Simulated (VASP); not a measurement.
Consider the following.

```
BaTiO3
1.0
    4.05940     0.00000     0.00000
    0.00000     4.05940     0.00000
    0.00000     0.00000     4.05940
Ba Ti O
1 1 3
Direct
  0.00000   0.00000   0.00000
  0.50000   0.50000   0.50000
  0.50000   0.00000   0.50000
  0.00000   0.50000   0.50000
  0.50000   0.50000   0.00000
```

The numbers are results of revPBE GGA, VASP's PBE PAW potentials (set 64) (plane waves; VASP), not measurements. Run with 520 eV cut-off, 6×6×6 Γ-centred mesh, tetrahedra with Blöchl corrections, potentials Ba_sv Ti_sv O.

Unless said otherwise, spin-orbit coupling is left out, though it shifts the bands of the heavy elements here.

### Question
Tabulate the total density of states (states/eV per cell) against energy (eV; zero at the valence-band maximum or, without a gap, the Fermi level).

### Answer

(E (eV), DOS (states/eV)): (-9.94, 9.21); (-9.35, 0.00); (-8.64, 0.00); (-8.05, 0.00); (-7.46, 0.00); (-6.87, 0.00); (-6.16, 0.00); (-5.57, 0.00); (-4.98, 0.00); (-4.27, 0.21); (-3.68, 2.80); (-3.09, 3.38); (-2.38, 7.15); (-1.79, 3.12); (-1.19, 1.97); (-0.60, 6.36); (0.11, 0.02); (0.70, 0.00); (1.29, 0.00); (2.00, 0.86); (2.59, 2.11); (3.18, 6.52); (3.77, 1.66); (4.48, 1.47); (5.07, 0.66)
The 0.02 just above zero comes from the finite width of the energy bins at the band edge; there are no states in the gap.
Within 2 eV below the valence-band maximum the largest weight inside VASP's projection spheres is O p.

The compound is BaTiO3 in the cubic perovskite structure, the ideal cubic form; the compound distorts at low or room temperature. It was relaxed first.
